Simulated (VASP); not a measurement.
Calculation: PBE GGA with D3 dispersion (Becke-Johnson damping), VASP's PBE PAW potentials (set 64) (plane waves; VASP 6.6.1).

Input for VASP

**KPOINTS**
```
K-points
0
G
 1 1 1
```

### POSCAR
```
Cu atom
1
   12.0000000000     0.0000000000     0.0000000000
    0.0000000000    12.5000000000     0.0000000000
    0.0000000000     0.0000000000    13.0000000000
Cu
1
Direct
  0.0000000000   0.0000000000   0.0000000000
```

**INCAR**
```
LMAXMIX = 4   ! l cut-off of mixed one-centre charges
ALGO = All   ! all-band CG
LWAVE = .False.
LASPH = .True.   ! aspherical one-centre terms
ISYM = 0
NUPDOWN = 1
MAGMOM = 1
SYSTEM = Cu atom
SIGMA = 0.01   ! width (eV)
GGA = PE   ! PBE
EDIFF = 1E-6   ! SCF stop (eV)
LREAL = .False.   ! projection in real space or not
IVDW = 12
ENCUT = 520   ! plane-wave cut-off (eV)
ISPIN = 2   ! spin-polarised
PREC = Normal
NELM = 200   ! most electronic steps
LORBIT = 10
LCHARG = .False.
ISMEAR = 0
```

POTCAR, in this order: Cu (PBE.64 set). Program: vasp_gam. Read from the step before: WAVECAR.

Output

OSZICAR:
```
       N       E                     dE             d eps       ncg     rms           ort
SDA:   1    -0.242528156398E+00   -0.24253E+00    0.00000E+00    10   0.365E-08   0.000E+00
CGA:   2    -0.242528157621E+00   -0.12233E-08   -0.13882E-08    10   0.511E-09  -0.610E-09
   1 F= -.24277014E+00 E0= -.24277014E+00  d E =-.119958E-18  mag=     1.0000
```

OUTCAR:
```
------------------------ aborting loop because EDIFF is reached ----------------------------------------
 Edisp (eV)   -0.00024
  FORCE on cell =-STRESS in cart. coord.  units (eV):
  Direction    XX          YY          ZZ          XY          YZ          ZX
  --------------------------------------------------------------------------------------
  Total      -0.01596    -0.00178    -0.00530     0.00000    -0.00000     0.00000
  in kB      -0.01311    -0.00147    -0.00436     0.00000    -0.00000     0.00000
  external pressure =       -0.01 kB  Pullay stress =        0.00 kB
  volume of cell :     1950.00
      direct lattice vectors                 reciprocal lattice vectors
    12.000000000  0.000000000  0.000000000     0.083333333  0.000000000  0.000000000
     0.000000000 12.500000000  0.000000000     0.000000000  0.080000000  0.000000000
     0.000000000  0.000000000 13.000000000     0.000000000  0.000000000  0.076923077
 POSITION                                       TOTAL-FORCE (eV/Angst)
 -----------------------------------------------------------------------------------
      0.00000      0.00000      0.00000         0.000000     -0.000000      0.000000
 -----------------------------------------------------------------------------------
    total drift:                                0.000000     -0.000000      0.000000
  FREE ENERGIE OF THE ION-ELECTRON SYSTEM (eV)
  ---------------------------------------------------
  free  energy   TOTEN  =        -0.2427701355 eV

  energy  without entropy=       -0.2427701355  energy(sigma->0) =       -0.24277014

 total charge

# of ion       s       p       d       tot
------------------------------------------
    1        0.348   0.000   9.430   9.779

 magnetization (x)

# of ion       s       p       d       tot
------------------------------------------
    1        0.348  -0.000  -0.039   0.309
```
(Selected blocks of OUTCAR.)

The atom is in its 3d10 4s1 ground configuration, with one unpaired s electron.

The cell is a free atom in a box.
